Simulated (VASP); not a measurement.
# NaAuF3 (Pm-3m) in VASP: notebook, part 2 of 2

VASP 6.6.1.

### 3 Single point, PBEsol+D4

This run uses another cell than the first one, of 16.64 Å³/atom.

INCAR reads:

```
PREC = Accurate
ENCUT = 520
EDIFF = 1E-7
ISMEAR = 1
SIGMA = 0.1
LREAL = False
LASPH = True
NELM = 80
ALGO = Normal
ISIF = 2
LWAVE = False
LCHARG = False
GGA = PS
IVDW = 13
NBANDS = 28
```

KPOINTS reads:

```
regular mesh
0
Gamma
  4 4 4
```

POSCAR reads:

```
NaAuF3
1.0
    4.3652513499      0.0000000000      0.0000000000
    0.0000000000      4.3652513499      0.0000000000
    0.0000000000      0.0000000000      4.3652513499
Na Au F
1 1 3
Direct
    0.0000000000      0.0000000000      0.0000000000
    0.5000000000      0.5000000000      0.5000000000
    0.5000000000      0.5000000000      0.0000000000
    0.0000000000      0.5000000000      0.5000000000
    0.5000000000      0.0000000000      0.5000000000
```

Potentials or basis: VASP PAW PBE potentials, release 64 (Na_pv, Au, F).

Started as:

```console
$ cat potpaw_PBE.64/Na_pv/POTCAR potpaw_PBE.64/Au/POTCAR potpaw_PBE.64/F/POTCAR > POTCAR
$ mpirun -np 1 vasp_std > vasp.out
```

OUTCAR:

```text
PREC = Accurate
   ENCUT = 520
   EDIFF = 1E-7
   ISMEAR = 1
   LREAL = False
   LASPH = True
   NELM = 80
   ISIF = 2
   GGA = PS
   IVDW = 13

 ion  position               nearest neighbor table
   1  0.000  0.000  0.000-
   2  0.500  0.500  0.500-   3 2.18   4 2.18   5 2.18   3 2.18   5 2.18   4 2.18
   3  0.500  0.500  0.000-   2 2.18   2 2.18
   4  0.000  0.500  0.500-   2 2.18   2 2.18
   5  0.500  0.000  0.500-   2 2.18   2 2.18

  LATTYP: Found a simple cubic cell.
 ALAT       =     4.3652513499

  Lattice vectors:

 A1 = (   4.3652513499,   0.0000000000,   0.0000000000)
 A2 = (   0.0000000000,   4.3652513499,   0.0000000000)
 A3 = (   0.0000000000,   0.0000000000,   4.3652513499)

Analysis of symmetry for initial positions (statically):
=====================================================================
 Subroutine PRICEL returns:
 Original cell was already a primitive cell.

 Routine SETGRP: Setting up the symmetry group for a
 simple cubic supercell.

 Subroutine GETGRP returns: Found 48 space group operations
 (whereof 48 operations were pure point group operations)
 out of a pool of 48 trial point group operations.

The static configuration has the point symmetry O_h .

Analysis of symmetry for dynamics (positions and initial velocities):
=====================================================================
 Subroutine PRICEL returns:
 Original cell was already a primitive cell.

 Routine SETGRP: Setting up the symmetry group for a
 simple cubic supercell.

 Subroutine GETGRP returns: Found 48 space group operations
 (whereof 48 operations were pure point group operations)
 out of a pool of 48 trial point group operations.

The dynamic configuration has the point symmetry O_h .

 Subroutine INISYM returns: Found 48 space group operations
 (whereof 48 operations are pure point group operations),
 and found     1 'primitive' translations

----------------------------------------------------------------------------------------

                                     Primitive cell

  volume of cell :      83.1817

  direct lattice vectors                    reciprocal lattice vectors
     4.365251350  0.000000000  0.000000000     0.229081883  0.000000000  0.000000000
     0.000000000  4.365251350  0.000000000     0.000000000  0.229081883  0.000000000
     0.000000000  0.000000000  4.365251350     0.000000000  0.000000000  0.229081883

  length of vectors
     4.365251350  4.365251350  4.365251350     0.229081883  0.229081883  0.229081883

  position of ions in fractional coordinates (direct lattice)
     0.000000000  0.000000000  0.000000000
     0.500000000  0.500000000  0.500000000
     0.500000000  0.500000000  0.000000000
     0.000000000  0.500000000  0.500000000
     0.500000000  0.000000000  0.500000000

  ion indices of the primitive-cell ions
   primitive index   ion index
                 1           1
                 2           2
                 3           3
                 4           4
                 5           5

----------------------------------------------------------------------------------------

 KPOINTS: regular mesh
[... 22 lines left out ...]

 Following reciprocal coordinates:
            Coordinates               Weight
  0.000000  0.000000  0.000000      1.000000
  0.250000  0.000000  0.000000      6.000000
  0.500000  0.000000  0.000000      3.000000
  0.250000  0.250000  0.000000     12.000000
  0.500000  0.250000  0.000000     12.000000
  0.500000  0.500000  0.000000      3.000000
  0.250000  0.250000  0.250000      8.000000
  0.500000  0.250000  0.250000     12.000000
  0.500000  0.500000  0.250000      6.000000
  0.500000  0.500000  0.500000      1.000000
   k-points           NKPTS =     10   k-points in BZ     NKDIM =     10   number of bands    NBANDS=     28
   number of dos      NEDOS =    301   number of ions     NIONS =      5
   total plane-waves  NPLWV =  32768
   dimension x,y,z NGX =    32 NGY =   32 NGZ =   32
   dimension x,y,z NGXF=    64 NGYF=   64 NGZF=   64
   ions per type =               1   1   3
   NGX,Y,Z   is equivalent  to a cutoff of  12.19, 12.19, 12.19 a.u.
   NGXF,Y,Z  is equivalent  to a cutoff of  24.37, 24.37, 24.37 a.u.
 SYSTEM =  unknown system
   PREC   = accura    normal or accurate (medium, high low for compatibility)
   ISTART =      0    job   : 0-new  1-cont  2-samecut
   ICHARG =      2    charge: 1-file 2-atom 10-const
   ISPIN  =      1    spin polarized calculation?
   LNONCOLLINEAR =      F non collinear calculations
   LSORBIT =      F    spin-orbit coupling
   LASPH  =      T    aspherical Exc in radial PAW
   ENCUT  =  520.0 eV  38.22 Ry    6.18 a.u.   8.12  8.12  8.12*2*pi/ulx,y,z
   NELM   =     80;   NELMIN=  2; NELMDL= -5     # of ELM steps
   EDIFF  = 0.1E-06   stopping-criterion for ELM
   LREAL  =      F    real-space projection
   EDIFFG = 0.1E-05   stopping-criterion for IOM
   NSW    =      0    number of steps for IOM
   IBRION =     -1    ionic relax: 0-MD 1-quasi-New 2-CG
   NFREE  =      0    steps in history (QN), initial steepest desc. (CG)
   ISIF   =      2    stress and relaxation
   ISYM   =      2    0-nonsym 1-usesym 2-fastsym
   POTIM  = 0.5000    time-step for ionic-motion
   TEBEG  =    0.0;   TEEND  =   0.0 temperature during run
   PSTRESS=    0.0 pullay stress
   NELECT =      39.0000    total number of electrons
   NUPDOWN=      -1.0000    fix difference up-down
   EMIN   =  10.00;   EMAX   =-10.00  energy-range for DOS
   EFERMI =   0.00;   METHOD = LEGACY
   ISMEAR =     1;   SIGMA  =   0.10  broadening in eV -4-tet -1-fermi 0-gaus
   EFERMI_NEDOS =   21; number of points for ismear=-14 and -15
   IALGO  =     38    algorithm
   IMIX   =      4    mixing-type and parameters
     AMIX     =   0.40;   BMIX     =  1.00
     AMIX_MAG =   1.60;   BMIX_MAG =  1.00
  volume/ion in A,a.u.               =      16.64       112.27
  Fermi-wavevector in a.u.,A,eV,Ry     =   1.271805  2.403362 22.007251  1.617487
  Thomas-Fermi vector in A             =   2.404718
   LORBIT       =      0    0 simple, 1 ext, 2 COOP (PROOUT), +10 PAW based schemes
   GGA     = PS    functional components
   LHFCALC =     F    Hartree Fock is set to
   AEXX    =    0.0000 exact exchange contribution
   IVDW    =    13    specifies the selected vdW correction
   LEPSILON=     F    determine dielectric tensor
   LRPA    =     F    only Hartree local field effects (RPA)
 non-spin polarized calculation
 Methfessel and Paxton  Order N= 1 SIGMA  =   0.10
  energy-cutoff  :      520.00
  volume of cell :       83.18
 maximum number of plane-waves:      2272
   NGX = 17   NGY = 17   NGZ = 17

 number of electron      38.9999978 magnetization

 Free energy of the ion-electron system (eV)
  ---------------------------------------------------
  ext. energy  EPLUGINS =         0.00000000
  ---------------------------------------------------
  free energy    TOTEN  =       -18.16031785 eV

  energy without entropy =      -18.15676386  energy(sigma->0) =      -18.15913319

 E-fermi :   1.5659     XC(G=0):  -8.7631

 val. band max:        1.3457958309   @ k =   0.5000   0.5000   0.2500
 cond. band min:       1.5971789492   @ k =   0.5000   0.2500   0.0000
 fundamental gap:      0.2513831183
 Fermi energy:         1.5659206173

 k-point     1 :       0.0000    0.0000    0.0000
  band No.  band energies     occupation
      1     -22.5870      2.00000
      2     -22.5870      2.00000
      3     -22.5870      2.00000
      4     -21.6812      2.00000
      5     -21.3570      2.00000
      6     -21.3570      2.00000
[... 299 lines left out ...]
     27       9.5198      0.00000
     28       9.5198      0.00000

------------------------ aborting loop because EDIFF is reached ----------------------------------------

  DFT-D4 for vdW energy calculation

  Edisp (eV):   -0.36771

  FORCE on cell =-STRESS in cart. coord.  units (eV):
  Direction    XX          YY          ZZ          XY          YZ          ZX
  --------------------------------------------------------------------------------------
  -------------------------------------------------------------------------------------
  Total      -0.11382    -0.11382    -0.11382     0.00000     0.00000    -0.00000
  in kB      -2.19230    -2.19230    -2.19230     0.00000     0.00000    -0.00000
  external pressure =       -2.19 kB  Pullay stress =        0.00 kB

 VOLUME and BASIS-vectors are now :
 -----------------------------------------------------------------------------
  energy-cutoff  :      520.00
  volume of cell :       83.18
      direct lattice vectors                 reciprocal lattice vectors
     4.365251350  0.000000000  0.000000000     0.229081883  0.000000000  0.000000000
     0.000000000  4.365251350  0.000000000     0.000000000  0.229081883  0.000000000
     0.000000000  0.000000000  4.365251350     0.000000000  0.000000000  0.229081883

 POSITION                                       TOTAL-FORCE (eV/Angst)
 -----------------------------------------------------------------------------------
      0.00000      0.00000      0.00000         0.000000      0.000000      0.000000
      2.18263      2.18263      2.18263         0.000000      0.000000      0.000000
      2.18263      2.18263      0.00000         0.000000      0.000000      0.000000
      0.00000      2.18263      2.18263         0.000000      0.000000      0.000000
      2.18263      0.00000      2.18263         0.000000      0.000000      0.000000
 -----------------------------------------------------------------------------------
    total drift:                                0.000000     -0.000000     -0.000000

  FREE ENERGIE OF THE ION-ELECTRON SYSTEM (eV)
  ---------------------------------------------------
  free  energy   TOTEN  =       -18.5280316579 eV

  energy  without entropy=      -18.5244776636  energy(sigma->0) =      -18.52684699
```

Run time: 29 s. Hardware: 1 thread of Intel Xeon 8259CL, shared host; peak memory 0.19 GiB.

Results:

```
Free energy                : -18.5280 eV
Pressure                   : -0.2 GPa
Band gap on the k mesh     : zero (an odd number of electrons rules out a gap without spin polarisation)
Dispersion energy per atom : -0.074 eV
```

Caveat: the PAW data sets were made with another functional, which shifts forces and pressure a little; spin-orbit coupling is left out, which moves the levels of the heavy elements; an odd number of electrons without spin polarisation forces a metal; a magnetic or distorted state may lie lower.

### 4 Single point, PBEsol+D4

This run uses another cell than the first one, of 16.97 Å³/atom.

INCAR reads:

```
ALGO = Normal ; EDIFF = 1E-6
ENCUT = 520 ; GGA = PS
ISIF = 2 ; ISMEAR = 1
IVDW = 13 ; LASPH = True
LCHARG = False ; LREAL = False
LWAVE = False ; NBANDS = 28
NELM = 60 ; PREC = Accurate
SIGMA = 0.1
```

KPOINTS reads:

```
k-points
0
Gamma
  4 4 4
```

POSCAR: that of step 3 with these lines changed.

```diff
@@ -2,5 +2,5 @@
 1.0
-    4.3652513499      0.0000000000      0.0000000000
-    0.0000000000      4.3652513499      0.0000000000
-    0.0000000000      0.0000000000      4.3652513499
+    4.3941611418      0.0000000000      0.0000000000
+    0.0000000000      4.3941611418      0.0000000000
+    0.0000000000      0.0000000000      4.3941611418
 Na Au F
```

Started as:

```console
$ cat potpaw_PBE.64/Na_pv/POTCAR potpaw_PBE.64/Au/POTCAR potpaw_PBE.64/F/POTCAR > POTCAR
$ mpirun -np 1 vasp_std > vasp.out
```

Run time: 34 s. Hardware: 1 thread of Intel Xeon 8259CL, shared host; peak memory 0.22 GiB.

The run converged. Its results:

| Item | Value |
| --- | --- |
| Free energy | -18.5213 eV |
| Pressure | -1.6 GPa |
| Band gap on the k mesh | zero (an odd number of electrons rules out a gap without spin polarisation) |
| Dispersion energy per atom | -0.072 eV |

Levels at points of the mesh, in eV from the Fermi level:
```
           k point  band 15  band 16  band 17  band 18  band 19  band 20  band 21  band 22  band 23  band 24
(0.00, 0.00, 0.00)    -3.92    -3.07    -3.07    -3.07    -2.36    -2.36     0.29     5.05     9.10     9.10
(0.50, 0.00, 0.00)    -3.94    -3.06    -2.35    -2.00    -2.00    -1.06     3.30     3.95     7.63    10.05
(0.50, 0.50, 0.00)    -3.52    -1.99    -1.99    -1.80    -1.60     0.95     4.99     5.50     5.86     5.86
(0.50, 0.50, 0.50)    -3.51    -1.59    -1.59    -1.59     0.95     0.95     5.57     6.30     7.29     7.29
```

Caveat: the PAW data sets were made with another functional, which shifts forces and pressure a little; spin-orbit coupling is left out, which moves the levels of the heavy elements; an odd number of electrons without spin polarisation forces a metal; a magnetic or distorted state may lie lower.

### 5 Summary

| cell | gap on the mesh (eV) | pressure (GPa) |
| --- | --- | --- |
| a = 4.336 Å, 5 atoms | none | 1.3 |
| a = 4.365 Å, 5 atoms | none | -0.2 |
| a = 4.394 Å, 5 atoms | none | -1.6 |

Alike in all rows: task single point; level PBEsol+D4; potentials or basis VASP PAW PBE potentials, release 64 (Na_pv, Au, F); no spin polarisation; k mesh 4 × 4 × 4; cutoff (eV) 520; smearing methfessel-paxton 0.1 eV.

Caveats: some runs use coarse meshes; the PAW data sets were made with another functional, which shifts forces and pressure a little; spin-orbit coupling is left out, which moves the levels of the heavy elements; an odd number of electrons without spin polarisation forces a metal; a magnetic or distorted state may lie lower.

Total energies depend on the potentials used, so only differences within one code and one set of settings carry meaning.

The gap in the log of VASP goes by the Fermi energy; the results here count the filled bands.